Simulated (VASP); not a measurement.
Computed with LDA (Ceperley-Alder, Perdew-Zunger), VASP's LDA PAW potentials (set 64) (plane waves; VASP 6.6.1).

VASP input:

### POSCAR
```
Cr
1.0
  2.7594355977   0.0000000000   0.0000000000
  0.0000000000   2.7594355977   0.0000000000
  0.0000000000   0.0000000000   2.7594355977
Cr
2
Direct
  0.0000000000   0.0000000000   0.0000000000
  0.5000000000   0.5000000000   0.5000000000
```

### KPOINTS
```
Automatic mesh
0
Gamma
13 13 13
0 0 0
```

### INCAR
```
SIGMA=0.1   # width (eV)
NELM=100
ISIF=3
IBRION=2
PSTRESS=200   # kbar
LMAXMIX=4   # l cut-off of mixed one-centre charges
PREC=Accurate
ENCUT=500
EDIFF=1E-6
LCHARG=.FALSE.
LREAL=.FALSE.
ISMEAR=1   # Methfessel-Paxton
LWAVE=.FALSE.
LASPH=.TRUE.   # aspherical one-centre terms
NSW=40   # most ionic steps
ALGO=Normal   # blocked Davidson
EDIFFG=-0.02   # ionic stop
SYSTEM=Cr
```

POTCAR, in this order: Cr_pv (LDA.64 set). Program: vasp_std.

The run wrote:

File OUTCAR:
```
 ion  position               nearest neighbor table
   1  0.000  0.000  0.000-   2 2.39   2 2.39   2 2.39   2 2.39   2 2.39   2 2.39   2 2.39   2 2.39
  LATTYP: Found a simple cubic cell.
 ALAT       =     2.7594355977
 Subroutine PRICEL returns following result:
  LATTYP: Found a body centered cubic cell.
 ALAT       =     2.7594355977
 Subroutine GETGRP returns: Found 48 space group operations
The static configuration has the point symmetry O_h .
The dynamic configuration has the point symmetry O_h .
 Subroutine INISYM returns: Found 48 space group operations
 Subroutine IBZKPT returns following result:
 Found     84 irreducible k-points:

 Following reciprocal coordinates:
            Coordinates               Weight
  0.000000  0.000000  0.000000      1.000000
  0.076923  0.000000  0.000000      6.000000
  0.153846  0.000000  0.000000      6.000000
  0.230769  0.000000  0.000000      6.000000
  0.307692  0.000000  0.000000      6.000000
  0.384615  0.000000  0.000000      6.000000
  0.461538  0.000000  0.000000      6.000000
  0.076923  0.076923  0.000000     12.000000
  0.153846  0.076923  0.000000     24.000000
...
```

### OSZICAR
```
       N       E                     dE             d eps       ncg     rms          rms(c)
DAV:   1     0.224601109147E+03    0.22460E+03   -0.14035E+04  2696   0.184E+03
DAV:   2    -0.159506327005E+02   -0.24055E+03   -0.23863E+03  2808   0.497E+02
DAV:   3    -0.243291569127E+02   -0.83785E+01   -0.82985E+01  3472   0.105E+02
DAV:   4    -0.244502226047E+02   -0.12107E+00   -0.12103E+00  3376   0.125E+01
DAV:   5    -0.244523321702E+02   -0.21096E-02   -0.21095E-02  3728   0.120E+00    0.173E+01
DAV:   6    -0.213172608815E+02    0.31351E+01   -0.16796E+01  2800   0.509E+01    0.195E+00
DAV:   7    -0.212633958259E+02    0.53865E-01   -0.17883E-01  2856   0.485E+00    0.112E+00
DAV:   8    -0.212332905679E+02    0.30105E-01   -0.26482E-02  3272   0.248E+00    0.151E-01
DAV:   9    -0.212331239133E+02    0.16665E-03   -0.22643E-03  3256   0.514E-01    0.768E-02
DAV:  10    -0.212331833111E+02   -0.59398E-04   -0.16367E-04  3808   0.134E-01    0.389E-02
DAV:  11    -0.212331592528E+02    0.24058E-04   -0.15091E-04  2816   0.157E-01    0.771E-03
DAV:  12    -0.212331594744E+02   -0.22157E-06   -0.14291E-06  2072   0.133E-02
   1 F= -.18610269E+02 E0= -.18610349E+02  d E =-.186103E+02
       N       E                     dE             d eps       ncg     rms          rms(c)
DAV:   1    -0.239851788796E+02   -0.27520E+01   -0.72018E+01  2736   0.129E+02    0.165E+01
DAV:   2    -0.209918656423E+02    0.29933E+01   -0.14770E+01  2816   0.505E+01    0.308E+00
DAV:   3    -0.209172742949E+02    0.74591E-01   -0.28096E-01  2824   0.535E+00    0.200E+00
DAV:   4    -0.208859276695E+02    0.31347E-01   -0.64101E-02  2720   0.346E+00    0.355E-01
DAV:   5    -0.208848258464E+02    0.11018E-02   -0.11794E-02  3024   0.127E+00    0.119E-01
DAV:   6    -0.208848877569E+02   -0.61911E-04   -0.66218E-04  3832   0.299E-01    0.106E-01
DAV:   7    -0.208847544837E+02    0.13327E-03   -0.65485E-04  2800   0.356E-01    0.258E-02
DAV:   8    -0.208847560640E+02   -0.15803E-05   -0.76609E-06  2960   0.288E-02    0.212E-02
DAV:   9    -0.208847516986E+02    0.43654E-05   -0.26604E-05  2808   0.649E-02    0.317E-03
DAV:  10    -0.208847517170E+02   -0.18322E-07   -0.20388E-07  1392   0.525E-03
   2 F= -.18504095E+02 E0= -.18504382E+02  d E =0.106174E+00
       N       E                     dE             d eps       ncg     rms          rms(c)
DAV:   1    -0.228791379415E+02   -0.19944E+01   -0.41182E+01  2784   0.104E+02    0.103E+01
DAV:   2    -0.212327224867E+02    0.16464E+01   -0.97113E+00  2856   0.360E+01    0.150E+00
DAV:   3    -0.211985030490E+02    0.34219E-01   -0.71652E-02  2848   0.300E+00    0.915E-01
DAV:   4    -0.211822986999E+02    0.16204E-01   -0.25674E-02  2880   0.188E+00    0.150E-01
DAV:   5    -0.211821131797E+02    0.18552E-03   -0.23405E-03  3264   0.633E-01    0.872E-02
DAV:   6    -0.211820697297E+02    0.43450E-04   -0.62616E-04  2992   0.271E-01    0.221E-02
DAV:   7    -0.211820619222E+02    0.78076E-05   -0.47727E-05  3896   0.665E-02    0.888E-03
DAV:   8    -0.211820609873E+02    0.93490E-06   -0.89666E-07  1760   0.850E-03
   3 F= -.18628023E+02 E0= -.18628163E+02  d E =-.177540E-01
       N       E                     dE             d eps       ncg     rms          rms(c)
DAV:   1    -0.211793054505E+02    0.27565E-02   -0.14262E-02  2760   0.186E+00    0.213E-01
DAV:   2    -0.211786828212E+02    0.62263E-03   -0.38162E-03  2816   0.736E-01    0.351E-02
DAV:   3    -0.211786695136E+02    0.13308E-04   -0.37276E-05  2752   0.816E-02    0.207E-02
DAV:   4    -0.211786633858E+02    0.61278E-05   -0.11084E-05  2816   0.410E-02    0.381E-03
DAV:   5    -0.211786632402E+02    0.14565E-06   -0.20177E-06  1488   0.189E-02
   4 F= -.18628019E+02 E0= -.18628162E+02  d E =-.177506E-01
       N       E                     dE             d eps       ncg     rms          rms(c)
DAV:   1    -0.211802205219E+02   -0.15571E-02   -0.25249E-03  2760   0.785E-01    0.893E-02
DAV:   2    -0.211801101572E+02    0.11036E-03   -0.67691E-04  2816   0.309E-01    0.146E-02
DAV:   3    -0.211801078291E+02    0.23281E-05   -0.65547E-06  2712   0.341E-02    0.865E-03
DAV:   4    -0.211801067428E+02    0.10863E-05   -0.18818E-06  1968   0.172E-02    0.154E-03
DAV:   5    -0.211801067188E+02    0.23985E-07   -0.37064E-07  1344   0.822E-03
   5 F= -.18628031E+02 E0= -.18628173E+02  d E =-.177623E-01
```

File OUTCAR:
```
------------------------ aborting loop because EDIFF is reached ----------------------------------------
  FORCE on cell =-STRESS in cart. coord.  units (eV):
  Direction    XX          YY          ZZ          XY          YZ          ZX
  --------------------------------------------------------------------------------------
  Total        2.5543128      2.5543128      2.5543128     -0.0000000      0.0000000     -0.0000000
  in kB      200.1753147    200.1753147    200.1753147     -0.0000000      0.0000000     -0.0000000
  external PRESSURE =       0.1753147 kB  Pullay stress =     200.0000000 kB
  volume of cell :       20.44
      direct lattice vectors                 reciprocal lattice vectors
     2.734374828 -0.000000000 -0.000000000     0.365714309  0.000000000  0.000000000
     0.000000000  2.734374828  0.000000000     0.000000000  0.365714309 -0.000000000
    -0.000000000  0.000000000  2.734374828     0.000000000  0.000000000  0.365714309
 POSITION                                       TOTAL-FORCE (eV/Angst)
 -----------------------------------------------------------------------------------
      0.00000      0.00000      0.00000         0.000000     -0.000000      0.000000
      1.36719      1.36719      1.36719        -0.000000      0.000000     -0.000000
 -----------------------------------------------------------------------------------
    total drift:                               -0.000000      0.000000      0.000000
  FREE ENERGIE OF THE ION-ELECTRON SYSTEM (eV)
  ---------------------------------------------------
  free  energy   TOTEN  =       -21.1801067188 eV

  energy  without entropy=      -21.1805315096  energy(sigma->0) =      -21.18024832
  enthalpy is  TOTEN    =       -18.6280310009 eV   P V=        2.5520757179

 reached required accuracy - stopping structural energy minimisation
```
(Selected blocks of OUTCAR.)

File CONTCAR:
```
Cr
   1.00000000000000
     2.7343748279347193   -0.0000000000000000   -0.0000000000000000
     0.0000000000000000    2.7343748279347193    0.0000000000000000
    -0.0000000000000000    0.0000000000000000    2.7343748279347193
  Cr
     2
Direct
     0.0000000000000000    0.0000000000000000    0.0000000000000000
     0.5000000000000000    0.5000000000000000    0.5000000000000000
```

### OUTCAR
```
 val. band max:       12.6678669116   @ k =   0.3077   0.0769   0.0000

 cond. band min:      12.6886585557   @ k =   0.4615   0.4615   0.1538


 Fermi energy:        12.6834290523

 k-point     1 :       0.0000    0.0000    0.0000
  band No.  band energies     occupation
      1     -30.4238      2.00000
      2     -30.4238      2.00000
      3     -30.4238      2.00000
      4     -29.4959      2.00000
      5     -29.4959      2.00000
      6     -29.4959      2.00000
      7       4.4656      2.00000
      8       7.4760      2.00000
      9       7.4760      2.00000
     10      11.5578      2.00000
     11      11.5578      2.00000
     12      11.5578      2.00000
     13      13.9132     -0.00000
     14      13.9132     -0.00000
     15      15.5776      0.00000
     16      15.5776      0.00000

 k-point     2 :       0.0769    0.0000    0.0000
  band No.  band energies     occupation
      1     -30.4259      2.00000
      2     -30.4096      2.00000
      3     -30.4096      2.00000
      4     -29.5261      2.00000
      5     -29.5085      2.00000
      6     -29.5085      2.00000
      7       4.6119      2.00000
      8       7.5528      2.00000
      9       7.5740      2.00000
     10      11.5506      2.00000
     11      11.5506      2.00000
     12      11.6094      2.00000
     13      13.7994     -0.00000
     14      13.9562     -0.00000
     15      15.3729      0.00000
     16      15.3729      0.00000

 k-point     3 :       0.1538    0.0000    0.0000
  band No.  band energies     occupation
      1     -30.4296      2.00000
      2     -30.3678      2.00000
      3     -30.3678      2.00000
      4     -29.6117      2.00000
      5     -29.5458      2.00000
      6     -29.5458      2.00000
      7       5.0382      2.00000
      8       7.7809      2.00000
      9       7.8467      2.00000
     10      11.5382      2.00000
     11      11.5382      2.00000
     12      11.7622      2.00000
     13      13.4683     -0.00000
...
```

Energy and stress use the plane-wave basis of the starting cell.

The crystal is non-magnetic bcc Cr in the two-atom cubic cell. This run relaxes it under an external pressure of 20 GPa. Symmetry was kept, so distortions that lower it aren't found. The run is not spin-polarised, so no magnetic state was tried.
